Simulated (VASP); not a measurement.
OSZICAR of a VASP run on CsBr (CsCl type):

File OSZICAR:
```
       N       E                     dE             d eps       ncg     rms          rms(c)
DAV:   1     0.959885481663E+02    0.95989E+02   -0.66882E+03   480   0.113E+03
DAV:   2     0.542268782342E+00   -0.95446E+02   -0.89695E+02   736   0.181E+02
DAV:   3    -0.651268603957E+01   -0.70550E+01   -0.70266E+01   580   0.564E+01
DAV:   4    -0.658755836199E+01   -0.74872E-01   -0.74838E-01   600   0.667E+00
DAV:   5    -0.658817812511E+01   -0.61976E-03   -0.61970E-03   564   0.606E-01    0.170E+00
DAV:   6    -0.638136269911E+01    0.20682E+00   -0.31250E-01   544   0.294E+00    0.969E-01
DAV:   7    -0.634624517489E+01    0.35118E-01   -0.15114E-01   592   0.206E+00    0.504E-01
DAV:   8    -0.634710681792E+01   -0.86164E-03   -0.89968E-03   580   0.676E-01    0.817E-02
DAV:   9    -0.634730761136E+01   -0.20079E-03   -0.15685E-03   576   0.253E-01    0.631E-02
DAV:  10    -0.634733409917E+01   -0.26488E-04   -0.95470E-05   572   0.773E-02    0.170E-02
DAV:  11    -0.634733828151E+01   -0.41823E-05   -0.40172E-05   584   0.393E-02    0.486E-03
DAV:  12    -0.634733769787E+01    0.58364E-06   -0.53609E-06   576   0.154E-02    0.949E-04
DAV:  13    -0.634733774599E+01   -0.48124E-07   -0.18077E-07   508   0.318E-03
   1 F= -.63473377E+01 E0= -.63473377E+01  d E =0.000000E+00
```

Question: Which electronic solver shows in the log?

Answer: It is blocked Davidson (ALGO = Normal, or the opening steps of other solvers). The INCAR had ALGO = Normal.

Question: Can the final energy be trusted as converged?

Answer: The run converged. It stopped with EDIFF = 1E-7, NELM = 100 (PBEsol GGA, plane waves, VASP's PBE PAW potentials (set 64)).

The compound is CsBr in the CsCl type structure. It was relaxed first.
